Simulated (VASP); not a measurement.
Input:

```
InAs
1.0
   -0.03093     3.09292     3.09292
    3.06199     0.00000     3.06199
    3.09292     3.09292    -0.03093
In As
1 1
Cartesian
  0.00000   0.00000   0.00000
  1.53099   1.54646   1.53099
```

Method: PBE GGA, VASP's PBE PAW potentials (set 64) (plane waves; VASP 6.6.1). Settings: 480 eV cut-off, 10×10×10 Γ-centred mesh, first-order Methfessel-Paxton smearing of 0.10 eV, potentials In_d As.

Give the stress tensor in GPa (positive for a compressed cell).

```
0.10  0.00  1.01
0.00  0.10  0.00
1.01  0.00  0.10
```
The pressure is its mean diagonal, 0.10 GPa.

The compound is InAs in the zinc blende structure. This cell was strained or had an atom moved on purpose.
